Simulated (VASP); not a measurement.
# MgHg4Te5 (I4/m) in VASP: single point with PBEsol

Aim: the single point of MgHg4Te5 with PBEsol.

Everything below comes from runs of VASP 6.6.1. Logs are shortened: lines on timing, memory, paths and dates and some standing lists are left out, and cuts for length are marked.

## (1) The cell of the first run

The structure is tetragonal, space group I4/m (No. 87). The conventional cell has a = 9.551 Å, b = 9.551 Å, c = 5.928 Å, α = 90.00°, β = 90.00°, γ = 90.00°. Within 3.9 Å of Mg (site symmetry 4/m) lie 6 Te at 2.94 to 2.96 Å. Within 3.9 Å of Hg (site symmetry m) lie 6 Te at 2.97 to 3.13 Å. Te (site symmetry m) has 1 Mg at 2.94 Å and 5 Hg at 2.97 to 3.13 Å within 3.9 Å. Within 3.9 Å of Te (site symmetry 4/m) lie 2 Mg at 2.96 Å and 4 Hg at 3.02 Å.

## (2) Single point, PBEsol

INCAR

```
SYSTEM = MgHg4Te5
PREC = Accurate
ENCUT = 600
EDIFF = 1E-6
ISMEAR = -1
SIGMA = 0.03
LREAL = .False.
LASPH = .True.
NELM = 120
ALGO = Normal
ISIF = 2
LWAVE = .False.
LCHARG = .False.
GGA = PS
NBANDS = 51
GGA_COMPAT = .False.
```

KPOINTS

```
Automatic mesh
0
Gamma
  4 4 4
  0 0 0
```

POSCAR

```
MgHg4Te5
1.0
   -4.7756689016      4.7756689016      2.9639308681
    4.7756689016     -4.7756689016      2.9639308681
    4.7756689016      4.7756689016     -2.9639308681
Mg Hg Te
1 4 5
Direct
    0.0000000000      0.0000000000      0.0000000000
    0.6025682412      0.7992970875      0.4018653287
    0.2007029125      0.6025682412      0.8032711537
    0.7992970875      0.3974317588      0.1967288463
    0.3974317588      0.2007029125      0.5981346713
    0.7062985295      0.0920898704      0.7983883999
    0.2937014705      0.9079101296      0.2016116001
    0.9079101296      0.7062985295      0.6142086591
    0.5000000000      0.5000000000      0.0000000000
    0.0920898704      0.2937014705      0.3857913409
```

Potentials or basis: VASP PAW PBE potentials, release 64 (Mg, Hg, Te).

Run with:

```bash
$ cat potpaw_PBE.64/Mg/POTCAR potpaw_PBE.64/Hg/POTCAR potpaw_PBE.64/Te/POTCAR > POTCAR
$ mpirun -np 1 vasp_std > vasp.out
```

OUTCAR:

```text
SYSTEM = MgHg4Te5
   PREC = Accurate
   ENCUT = 600
   EDIFF = 1E-6
   ISMEAR = -1
   LREAL = .False.
   LASPH = .True.
   NELM = 120
   ISIF = 2
   GGA = PS

 ion  position               nearest neighbor table
   1  0.000  0.000  0.000-   8 2.94  10 2.94   6 2.94   7 2.94   9 2.96   9 2.96
   2  0.603  0.799  0.402-  10 2.97  10 2.97   6 2.97   9 3.02   8 3.05   7 3.13
   3  0.201  0.603  0.803-   6 2.97   6 2.97   8 2.97   9 3.02   7 3.05  10 3.13
   4  0.799  0.397  0.197-   7 2.97   7 2.97  10 2.97   9 3.02   6 3.05   8 3.13
   5  0.397  0.201  0.598-   8 2.97   8 2.97   7 2.97   9 3.02  10 3.05   6 3.13
   6  0.706  0.092  0.798-   1 2.94   3 2.97   3 2.97   2 2.97   4 3.05   5 3.13
   7  0.294  0.908  0.202-   1 2.94   4 2.97   4 2.97   5 2.97   3 3.05   2 3.13
   8  0.908  0.706  0.614-   1 2.94   5 2.97   5 2.97   3 2.97   2 3.05   4 3.13
   9  0.500  0.500  0.000-   1 2.96   1 2.96   4 3.02   3 3.02   5 3.02   2 3.02
  10  0.092  0.294  0.386-   1 2.94   2 2.97   2 2.97   4 2.97   5 3.05   3 3.13

  LATTYP: Found a body centered tetragonal cell.
 ALAT       =     9.5513378032
 C/A-ratio  =     0.6206315658

  Lattice vectors:

 A1 = (  -4.7756689016,   4.7756689016,   2.9639308681)
 A2 = (   4.7756689016,  -4.7756689016,   2.9639308681)
 A3 = (   4.7756689016,   4.7756689016,  -2.9639308681)

Analysis of symmetry for initial positions (statically):
=====================================================================
 Subroutine PRICEL returns:
 Original cell was already a primitive cell.

 Routine SETGRP: Setting up the symmetry group for a
 body centered tetragonal supercell.

 Subroutine GETGRP returns: Found  8 space group operations
 (whereof  8 operations were pure point group operations)
 out of a pool of 16 trial point group operations.

The static configuration has the point symmetry C_4h.

Analysis of symmetry for dynamics (positions and initial velocities):
=====================================================================
 Subroutine PRICEL returns:
 Original cell was already a primitive cell.

 Routine SETGRP: Setting up the symmetry group for a
 body centered tetragonal supercell.

 Subroutine GETGRP returns: Found  8 space group operations
 (whereof  8 operations were pure point group operations)
 out of a pool of 16 trial point group operations.

The dynamic configuration has the point symmetry C_4h.

 Subroutine INISYM returns: Found  8 space group operations
 (whereof  8 operations are pure point group operations),
 and found     1 'primitive' translations

[... 107 lines left out ...]
   POTIM  = 0.5000    time-step for ionic-motion
   TEBEG  =    0.0;   TEEND  =   0.0 temperature during run
   PSTRESS=    0.0 pullay stress
   NELECT =      80.0000    total number of electrons
   NUPDOWN=      -1.0000    fix difference up-down
   EMIN   =  10.00;   EMAX   =-10.00  energy-range for DOS
   EFERMI =   0.00;   METHOD = LEGACY
   ISMEAR =    -1;   SIGMA  =   0.03  broadening in eV -4-tet -1-fermi 0-gaus
   EFERMI_NEDOS =   21; number of points for ismear=-14 and -15
   IALGO  =     38    algorithm
   IMIX   =      4    mixing-type and parameters
     AMIX     =   0.40;   BMIX     =  1.00
     AMIX_MAG =   1.60;   BMIX_MAG =  1.00
  volume/ion in A,a.u.               =      27.04       182.47
  Fermi-wavevector in a.u.,A,eV,Ry     =   1.090869  2.061444 16.190872  1.189996
  Thomas-Fermi vector in A             =   2.227103
   LORBIT       =      0    0 simple, 1 ext, 2 COOP (PROOUT), +10 PAW based schemes
   GGA     = PS    functional components
   LHFCALC =     F    Hartree Fock is set to
   AEXX    =    0.0000 exact exchange contribution
   IVDW    =     0    specifies the selected vdW correction
   LEPSILON=     F    determine dielectric tensor
   LRPA    =     F    only Hartree local field effects (RPA)
 non-spin polarized calculation
  energy-cutoff  :      600.00
  volume of cell :      270.39
 maximum number of plane-waves:      9052
 NGX is ok and might be reduce to    60
   NGX = 29   NGY = 29   NGZ = 29

 number of electron      80.0000001 magnetization

 Free energy of the ion-electron system (eV)
  ---------------------------------------------------
  ext. energy  EPLUGINS =         0.00000000
  ---------------------------------------------------
  free energy    TOTEN  =       -23.47357006 eV

  energy without entropy =      -23.45515080  energy(sigma->0) =      -23.46436043

 E-fermi :   4.6673     XC(G=0): -10.0362

 val. band max:        4.6600099306   @ k =  -0.2500   0.5000   0.0000
 cond. band min:       4.6848410715   @ k =   0.5000   0.2500   0.0000
 fundamental gap:      0.0248311408
 Fermi energy:         4.6672608221

 k-point     1 :       0.0000    0.0000    0.0000
  band No.  band energies     occupation
      1      -7.5355      2.00000
      2      -6.3458      2.00000
      3      -6.3458      2.00000
      4      -6.2144      2.00000
      5      -6.1282      2.00000
      6      -2.3825      2.00000
[... 745 lines left out ...]
     50      10.0851      0.00000
     51      10.2947      0.00000

------------------------ aborting loop because EDIFF is reached ----------------------------------------

  FORCE on cell =-STRESS in cart. coord.  units (eV):
  Direction    XX          YY          ZZ          XY          YZ          ZX
  --------------------------------------------------------------------------------------
  -------------------------------------------------------------------------------------
  Total        0.2280591      0.2280591      0.3846063      0.0000001     -0.0000000      0.0000000
  in kB        1.3513305      1.3513305      2.2789273      0.0000009     -0.0000000      0.0000000
  external PRESSURE =       1.6605294 kB  Pullay stress =       0.0000000 kB

 VOLUME and BASIS-vectors are now :
 -----------------------------------------------------------------------------
  energy-cutoff  :      600.00
  volume of cell :      270.39
      direct lattice vectors                 reciprocal lattice vectors
    -4.775668902  4.775668902  2.963930868     0.000000000  0.104697375  0.168694893
     4.775668902 -4.775668902  2.963930868     0.104697375  0.000000000  0.168694893
     4.775668902  4.775668902 -2.963930868     0.104697375  0.104697375  0.000000000

 POSITION                                       TOTAL-FORCE (eV/Angst)
 -----------------------------------------------------------------------------------
      0.00000      0.00000      0.00000        -0.000000      0.000000     -0.000000
      2.85869      0.97966      2.96393        -0.002863      0.001574      0.000000
      5.75533      1.91698     -0.00000         0.001574      0.002863     -0.000000
     -0.97966      2.85869      2.96393        -0.001574     -0.002863      0.000000
      1.91698      3.79600      0.00000         0.002863     -0.001574     -0.000000
      0.87958      6.74610      0.00000        -0.002469      0.011569     -0.000000
      3.89609     -1.97043      2.96393         0.002469     -0.011569      0.000000
      1.97043      3.89609      2.96393         0.011569      0.002469      0.000000
      0.00000      0.00000      2.96393        -0.000000      0.000000     -0.000000
      2.80524      0.87958      0.00000        -0.011569     -0.002469     -0.000000
 -----------------------------------------------------------------------------------
    total drift:                               -0.000000     -0.000000      0.000000

  FREE ENERGIE OF THE ION-ELECTRON SYSTEM (eV)
  ---------------------------------------------------
  free  energy   TOTEN  =       -23.4735700645 eV

  energy  without entropy=      -23.4551507986  energy(sigma->0) =      -23.46436043
```

OSZICAR:

```text
N       E                     dE             d eps       ncg     rms          rms(c)
DAV:   1     0.567372816394E+03    0.56737E+03   -0.37394E+04  1428   0.154E+03
DAV:   2     0.137341241243E+02   -0.55364E+03   -0.52357E+03  1575   0.325E+02
DAV:   3    -0.240879016358E+02   -0.37822E+02   -0.37210E+02  1655   0.816E+01
DAV:   4    -0.247313985155E+02   -0.64350E+00   -0.64098E+00  1640   0.956E+00
DAV:   5    -0.247453250766E+02   -0.13927E-01   -0.13923E-01  1757   0.142E+00    0.156E+01
DAV:   6    -0.235058785867E+02    0.12394E+01   -0.31692E+00  1676   0.138E+01    0.123E+01
DAV:   7    -0.234897642231E+02    0.16114E-01   -0.10538E+00  1645   0.372E+00    0.462E+00
DAV:   8    -0.234752318597E+02    0.14532E-01   -0.11236E-01  1556   0.228E+00    0.124E+00
DAV:   9    -0.234738660145E+02    0.13658E-02   -0.13621E-02  1578   0.849E-01    0.267E-01
DAV:  10    -0.234735768687E+02    0.28915E-03   -0.97802E-04  1612   0.235E-01    0.801E-02
DAV:  11    -0.234735886739E+02   -0.11805E-04   -0.54892E-04  1631   0.121E-01    0.783E-02
DAV:  12    -0.234735718534E+02    0.16820E-04   -0.14124E-04  1534   0.750E-02    0.221E-02
DAV:  13    -0.234735705158E+02    0.13376E-05   -0.10708E-05  1576   0.231E-02    0.667E-03
DAV:  14    -0.234735700645E+02    0.45128E-06   -0.17157E-06   940   0.108E-02
   1 F= -.23473570E+02 E0= -.23464360E+02  d E =-.184193E-01
```

Run time: 8.5 min. Hardware: 1 thread of Oxide Virtual Turin-like, shared host; peak memory 0.58 GiB.

What came out:

- Free energy: -23.4736 eV
- Pressure: 0.2 GPa
- Largest force: 0.012 eV/Å
- Band gap on the k mesh: zero (bands 40 and 41 overlap by 1.27 eV)

Forces in eV/Å, atoms in the order of the input:
```
Mg   0.000  0.000  0.000
Hg  -0.003  0.002  0.000
Hg   0.002  0.003  0.000
Hg  -0.002 -0.003  0.000
Hg   0.003 -0.002  0.000
Te  -0.002  0.012  0.000
Te   0.002 -0.012  0.000
Te   0.012  0.002  0.000
Te   0.000  0.000  0.000
Te  -0.012 -0.002  0.000
```

Caveat: the PAW data sets were made with another functional, which shifts forces and pressure a little; spin-orbit coupling is left out, which moves the levels of the heavy elements.

The gap in the log of VASP goes by the Fermi energy; the results here count the filled bands.